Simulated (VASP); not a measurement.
# EuCd (Pm-3m) in VASP: single point with PBEsol

Aim: the single point of EuCd with PBEsol.

Program: VASP 6.6.1. These are calculated values, not measurements. Logs are shortened: lines on timing, memory, paths and dates and some standing lists are left out, and cuts for length are marked.

## Step 1: The cell of the first run

The structure is cubic, space group Pm-3m (No. 221). Conventional cell: a = 3.833 Å, b = 3.833 Å, c = 3.833 Å, α = 90.00°, β = 90.00°, γ = 90.00°. Within 4.4 Å of Eu (site symmetry m-3m) lie 8 Cd at 3.32 Å and 6 Eu at 3.83 Å. Within 4.4 Å of Cd (site symmetry m-3m) lie 8 Eu at 3.32 Å and 6 Cd at 3.83 Å.

## Step 2: Single point, PBEsol, collinear spin, ferromagnetic start

POSCAR reads:

```
EuCd
1.0
    3.8332239365      0.0000000000      0.0000000000
    0.0000000000      3.8332239365      0.0000000000
    0.0000000000      0.0000000000      3.8332239365
Eu Cd
1 1
Direct
    0.0000000000      0.0000000000      0.0000000000
    0.5000000000      0.5000000000      0.5000000000
```

INCAR.step1 reads:

```
SYSTEM = EuCd
PREC     = Accurate       ! precision mode
ENCUT    = 520            ! plane-wave cutoff, eV
EDIFF    = 1E-7           ! SCF threshold, eV
ISMEAR   = 0              ! smearing method
SIGMA    = 0.05           ! smearing width, eV
LREAL    = .FALSE.        ! projectors in reciprocal space
LASPH    = .TRUE.         ! aspherical terms in the spheres
NELM     = 150            ! most SCF steps
ALGO     = Fast           ! electronic algorithm
ISIF     = 2              ! what is computed and relaxed
LWAVE    = .FALSE.        ! write WAVECAR
LCHARG   = .TRUE.         ! write CHGCAR
ISPIN    = 2              ! spin polarisation
MAGMOM   = 7.51 0         ! initial moments
LMAXMIX  = 6              ! l up to which the mixer works
GGA      = PS             ! functional
NBANDS   = 26             ! bands
```

KPOINTS.step1 reads:

```
regular mesh
0
G
  8 8 8
  0 0 0
```

INCAR.step2 reads:

```
SYSTEM = EuCd
PREC     = Accurate       ! precision mode
ENCUT    = 520            ! plane-wave cutoff, eV
EDIFF    = 1E-7           ! SCF threshold, eV
ISMEAR   = -5             ! smearing method
SIGMA    = 0.05           ! smearing width, eV
LREAL    = .FALSE.        ! projectors in reciprocal space
LASPH    = .TRUE.         ! aspherical terms in the spheres
NELM     = 150            ! most SCF steps
ALGO     = Fast           ! electronic algorithm
ISIF     = 2              ! what is computed and relaxed
LWAVE    = .FALSE.        ! write WAVECAR
LCHARG   = .FALSE.        ! write CHGCAR
ISPIN    = 2              ! spin polarisation
MAGMOM   = 7.51 0         ! initial moments
LORBIT   = 11             ! projections on sites
LMAXMIX  = 6              ! l up to which the mixer works
GGA      = PS             ! functional
NBANDS   = 26             ! bands
NEDOS    = 2001           ! points of the DOS
ICHARG   = 11             ! starting density
```

KPOINTS.step2 reads:

```
regular mesh
0
G
  12 12 12
  0 0 0
```

Potentials or basis: VASP PAW PBE potentials, release 64 (Eu, Cd).

Started as:

```bash
cat potpaw_PBE.64/Eu/POTCAR potpaw_PBE.64/Cd/POTCAR > POTCAR
cp INCAR.step1 INCAR
cp KPOINTS.step1 KPOINTS
mpirun -np 1 vasp_std > vasp.out
cp INCAR.step2 INCAR
cp KPOINTS.step2 KPOINTS
mpirun -np 1 vasp_std > vasp.out
```

OUTCAR:

```text
SYSTEM = EuCd
   PREC = Accurate
   ENCUT = 520
   EDIFF = 1E-7
   ISMEAR = -5
   LREAL = .FALSE.
   LASPH = .TRUE.
   NELM = 150
   ISIF = 2
   ISPIN = 2
   LORBIT = 11
   GGA = PS
   ICHARG = 11

 ion  position               nearest neighbor table
   1  0.000  0.000  0.000-   2 3.32   2 3.32   2 3.32   2 3.32   2 3.32   2 3.32   2 3.32   2 3.32

   2  0.500  0.500  0.500-   1 3.32   1 3.32   1 3.32   1 3.32   1 3.32   1 3.32   1 3.32   1 3.32

  LATTYP: Found a simple cubic cell.
 ALAT       =     3.8332239365

  Lattice vectors:

 A1 = (   3.8332239365,   0.0000000000,   0.0000000000)
 A2 = (   0.0000000000,   3.8332239365,   0.0000000000)
 A3 = (   0.0000000000,   0.0000000000,   3.8332239365)

Analysis of symmetry for initial positions (statically):
=====================================================================
 Subroutine PRICEL returns:
 Original cell was already a primitive cell.

 Routine SETGRP: Setting up the symmetry group for a
 simple cubic supercell.

 Subroutine GETGRP returns: Found 48 space group operations
 (whereof 48 operations were pure point group operations)
 out of a pool of 48 trial point group operations.

The static configuration has the point symmetry O_h .

Analysis of symmetry for dynamics (positions and initial velocities):
=====================================================================
 Subroutine PRICEL returns:
 Original cell was already a primitive cell.

 Routine SETGRP: Setting up the symmetry group for a
 simple cubic supercell.

 Subroutine GETGRP returns: Found 48 space group operations
 (whereof 48 operations were pure point group operations)
 out of a pool of 48 trial point group operations.

The dynamic configuration has the point symmetry O_h .

Analysis of structural, dynamic, and magnetic symmetry:
=====================================================================
 Subroutine PRICEL returns:
 Original cell was already a primitive cell.

 Routine SETGRP: Setting up the symmetry group for a
 simple cubic supercell.

 Subroutine GETGRP returns: Found 48 space group operations
 (whereof 48 operations were pure point group operations)
 out of a pool of 48 trial point group operations.

The overall configuration has the point symmetry O_h .

 Subroutine INISYM returns: Found 48 space group operations
 (whereof 48 operations are pure point group operations),
 and found     1 'primitive' translations
[... 119 lines left out ...]
  Fermi-wavevector in a.u.,A,eV,Ry     =   1.312129  2.479565 23.424924  1.721683
  Thomas-Fermi vector in A             =   2.442543
   LORBIT       =     11    0 simple, 1 ext, 2 COOP (PROOUT), +10 PAW based schemes
   GGA     = PS    functional components
   LHFCALC =     F    Hartree Fock is set to
   AEXX    =    0.0000 exact exchange contribution
   IVDW    =     0    specifies the selected vdW correction
   LEPSILON=     F    determine dielectric tensor
   LRPA    =     F    only Hartree local field effects (RPA)
 spin polarized calculation
 RMM-DIIS sequential band-by-band and
 Fermi weights with tetrahedron method with Bloechl corrections
  energy-cutoff  :      520.00
  volume of cell :       56.32
 maximum number of plane-waves:      1568
 NGX is ok and might be reduce to    30

 number of electron      28.9999996 magnetization       7.1353162

 Free energy of the ion-electron system (eV)
  ---------------------------------------------------
  ext. energy  EPLUGINS =         0.00000000
  ---------------------------------------------------
  free energy    TOTEN  =       -13.63262818 eV

  energy without entropy =      -13.63262818  energy(sigma->0) =      -13.63262818

 E-fermi :   2.5840     XC(G=0): -10.3239

 val. band max:        2.6021075244   @ k =   0.2500   0.2500   0.0000
 cond. band min:       2.5787123913   @ k =   0.3333   0.3333   0.2500
 fundamental gap:     -0.0233951331
 Fermi energy:         2.5840331249

 spin component 1

 k-point     1 :       0.0000    0.0000    0.0000
  band No.  band energies     occupation
      1     -38.8008      1.00000
      2     -17.4536      1.00000
      3     -17.4536      1.00000
      4     -17.4536      1.00000
      5      -6.1531      1.00000
      6      -6.1531      1.00000
[... 685 lines left out ...]
     25       9.9800      0.00000
     26      10.6885      0.00000

 [... further k-points ...]

 spin component 2

 k-point     1 :       0.0000    0.0000    0.0000
  band No.  band energies     occupation
      1     -35.7431      1.00000
      2     -15.1881      1.00000
      3     -15.1881      1.00000
      4     -15.1881      1.00000
      5      -6.1275      1.00000
      6      -6.1275      1.00000
[... 685 lines left out ...]
     25      10.8623      0.00000
     26      11.8209      0.00000

 [... further k-points ...]

------------------------ aborting loop because EDIFF is reached ----------------------------------------

  FORCE on cell =-STRESS in cart. coord.  units (eV):
  Direction    XX          YY          ZZ          XY          YZ          ZX
  --------------------------------------------------------------------------------------
  -------------------------------------------------------------------------------------
  Total       -0.1183818     -0.1183818     -0.1183818     -0.0000000     -0.0000000     -0.0000000
  in kB       -3.3674642     -3.3674642     -3.3674642     -0.0000000     -0.0000000     -0.0000000
  external PRESSURE =      -3.3674642 kB  Pullay stress =       0.0000000 kB

 VOLUME and BASIS-vectors are now :
 -----------------------------------------------------------------------------
  energy-cutoff  :      520.00
  volume of cell :       56.32
      direct lattice vectors                 reciprocal lattice vectors
     3.833223937  0.000000000  0.000000000     0.260877010  0.000000000  0.000000000
     0.000000000  3.833223937  0.000000000     0.000000000  0.260877010  0.000000000
     0.000000000  0.000000000  3.833223937     0.000000000  0.000000000  0.260877010

 POSITION                                       TOTAL-FORCE (eV/Angst)
 -----------------------------------------------------------------------------------
      0.00000      0.00000      0.00000         0.000000      0.000000      0.000000
      1.91661      1.91661      1.91661         0.000000      0.000000      0.000000
 -----------------------------------------------------------------------------------
    total drift:                               -0.000000      0.000000     -0.000000

  FREE ENERGIE OF THE ION-ELECTRON SYSTEM (eV)
  ---------------------------------------------------
  free  energy   TOTEN  =       -13.6326281782 eV

  energy  without entropy=      -13.6326281782  energy(sigma->0) =      -13.63262818

 total charge

# of ion       s       p       d       f       tot
--------------------------------------------------
    1        2.062   5.700   0.345   6.585  14.692
    2        0.628   0.303   9.441   0.000  10.372
--------------------------------------------------
tot          2.690   6.003   9.785   6.585  25.064

 magnetization (x)

# of ion       s       p       d       f       tot
--------------------------------------------------
    1       -0.003  -0.091   0.086   6.571   6.563
    2       -0.014   0.023   0.003   0.000   0.012
--------------------------------------------------
tot         -0.017  -0.068   0.089   6.571   6.575
```

OUTCAR.step1:

```text
SYSTEM = EuCd
   PREC = Accurate
   ENCUT = 520
   EDIFF = 1E-7
   ISMEAR = 0
   LREAL = .FALSE.
   LASPH = .TRUE.
[... 1637 lines left out ...]
      0.00000      0.00000      0.00000         0.000000      0.000000      0.000000
      1.91661      1.91661      1.91661         0.000000      0.000000      0.000000
 -----------------------------------------------------------------------------------
    total drift:                               -0.000000      0.000000     -0.000000

  FREE ENERGIE OF THE ION-ELECTRON SYSTEM (eV)
  ---------------------------------------------------
  free  energy   TOTEN  =       -13.6355483806 eV

  energy  without entropy=      -13.6334948365  energy(sigma->0) =      -13.63452161
```

Wall time 7.8 min (1 thread of AMD EPYC 9R45 (Zen 5), shared host); peak memory 0.32 GiB.

What came out:

```yaml
Net_moment: 7.14 μB per cell
Site_moments: Eu +6.56; Cd +0.01 μB
Valence_electrons_inside_the_program's_atomic_spheres: Eu 14.69; Cd 10.37
```

Levels at points of the mesh, in eV from the Fermi level:
Spin up:
```csv
k point,band 16,band 17,band 18,band 19,band 20,band 21
"(0.00, 0.00, 0.00)",-0.30,-0.25,0.34,0.34,4.54,4.54
"(0.50, 0.00, 0.00)",-0.25,-0.19,-0.19,0.60,1.60,1.61
"(0.50, 0.50, 0.00)",-0.20,-0.19,0.30,0.30,0.40,3.11
"(0.50, 0.50, 0.50)",-0.31,-0.21,-0.21,-0.21,0.61,5.21
```
Spin down:
```tsv
k point	band 7	band 8	band 9	band 10	band 11	band 12	band 13	band 14	band 15	band 16
(0.00, 0.00, 0.00)	-8.49	-8.49	-8.49	-6.17	1.15	1.15	3.69	3.69	3.69	4.27
(0.50, 0.00, 0.00)	-8.52	-8.48	-8.46	-3.37	-2.60	1.50	2.21	2.21	4.01	4.19
(0.50, 0.50, 0.00)	-8.59	-8.59	-8.31	-3.32	0.39	0.39	1.20	4.04	4.04	4.04
(0.50, 0.50, 0.50)	-8.56	-8.31	-8.31	-1.13	-1.13	-1.13	-0.52	4.21	4.21	4.21
```

Caveat: the PAW data sets were made with another functional, which shifts forces and pressure a little; spin-orbit coupling is left out, which moves the levels of the heavy elements; semilocal functionals describe open f shells poorly, which spoils levels, moments and volumes; tetrahedron occupations give inexact forces and stress in metals.
